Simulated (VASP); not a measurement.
Computed with PBEsol GGA, VASP's PBE PAW potentials (set 64) (plane waves; VASP).

Input for VASP

File KPOINTS:
```
Automatic mesh
0
Gamma
5 5 10
0 0 0
```

**POSCAR**
```
Hg4S3Se
1
   -0.0046328558     5.9494092348     5.9471923619
    5.9494092348    -0.0046328558     5.9471923619
    2.9723881895     2.9723881895    -0.0000000000
Hg Se S
4 1 3
Direct
  0.9931452292   0.9931452292   0.0137095416
  0.9960796135   0.5100876131   0.9938327734
  0.5100876131   0.9960796135   0.9938327734
  0.5003862616   0.5003862616   0.9992274767
  0.1259737108   0.1259737108   0.2480525783
  0.1265706908   0.6234288178   0.2500004916
  0.6234288178   0.1265706908   0.2500004916
  0.6243280633   0.6243280633   0.2513438734
```

**INCAR**
```
ALGO=Normal
EDIFF=1E-7
ENCUT=400
GGA=PS
ISIF=2
ISMEAR=-5
LASPH=T
LCHARG=T
LEFG=T
LMAXMIX=6
LORBIT=11
LREAL=F
LWAVE=F
NEDOS=601
NELM=100
PREC=Accurate
SYSTEM=Hg4S3Se
```

POTCAR, in this order: Hg Se S (PBE.64 set). Program: vasp_std.

Unless said otherwise, spin-orbit coupling is left out, though it shifts the bands of the heavy elements here.

Problem. Predict the energy per atom (σ→0), band gap (on the k-mesh).

Solution. 
* **energy per atom (σ→0)**: -2.576 eV/atom
* **band gap (on the k-mesh)**: 0.04 eV. This is only the splitting of the levels at Γ. The bands may cross between the points of this coarse mesh, so it doesn't show that the crystal is a semiconductor.

**OSZICAR**
```
...
DAV:  10    -0.206043797701E+02   -0.21055E-04   -0.18645E-03  4984   0.201E-01    0.129E-01
DAV:  11    -0.206043355551E+02    0.44215E-04   -0.42875E-04  6204   0.126E-01    0.509E-02
DAV:  12    -0.206043568458E+02   -0.21291E-04   -0.80933E-05  5238   0.463E-02    0.273E-02
DAV:  13    -0.206043596636E+02   -0.28179E-05   -0.36419E-06  5136   0.127E-02    0.126E-02
DAV:  14    -0.206043598536E+02   -0.19000E-06   -0.34958E-06  5727   0.114E-02    0.667E-03
DAV:  15    -0.206043598096E+02    0.44020E-07   -0.11586E-06  5304   0.535E-03    0.197E-03
DAV:  16    -0.206043598629E+02   -0.53235E-07   -0.12212E-07  2799   0.184E-03
   1 F= -.20604360E+02 E0= -.20604360E+02  d E =0.000000E+00
```

The structure was generated: Hg4S3Se was put into an ordered model structure (Amm2), which need not be its known phase. It was relaxed first.
